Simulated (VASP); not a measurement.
The system is Cd2SeO.

```
O Se Cd
1.0
     1.95762    1.13023    6.54719
    -1.95762    1.13023    6.54719
     0.00000   -2.26047    6.54719
O Se Cd
1 1 2
Direct
  0.99832 0.99832 0.99832
  0.50463 0.50463 0.50463
  0.63835 0.63835 0.63835
  0.10870 0.10870 0.10870
```

The cell was built by a generator and needn't be a form met in nature.

The cell isn't the ideal one: uniaxial_z strain -0.7%.

Base run:

| Property | Result |
| --- | --- |
| Program | VASP 6.6.1 |
| Functional | r2SCAN |
| Potentials or basis | VASP PAW PBE potentials, release 64 (O, Se, Cd) |
| Cutoff | 520 eV |
| k mesh | 8 × 8 × 8 |
| Occupations | fermi-dirac, width 0.02 eV |
| Spin | no spin polarisation |

Its results: band gap on the k mesh none (metal or under the smearing width); pressure 1.2 GPa; largest force 0.073 eV/Å.

Q: The run is repeated on the same cell with these changes: functional from r2SCAN to PBE; further incar settings from ALGO = Normal; EDIFF = 1e-06; NBANDS = 26 to ALGO = Fast; EDIFF = 1e-07; NBANDS = 26. What comes out?

A: Band gap on the k mesh none (metal or under the smearing width); pressure 3.4 GPa; largest force 0.140 eV/Å.

Caveats: the PAW data sets were made with another functional, which shifts forces and pressure a little (some runs).

Wall times with 4 atoms in the input: PBE single point, 8.2 min; r2SCAN single point, 22 min. They ran on one MPI rank of Intel Xeon Platinum 8488C (Sapphire Rapids). Launch command: `mpirun -np 1 vasp_std > vasp.out`. The times give a sense of scale, and aren't a controlled comparison. The hosts were shared with other jobs.
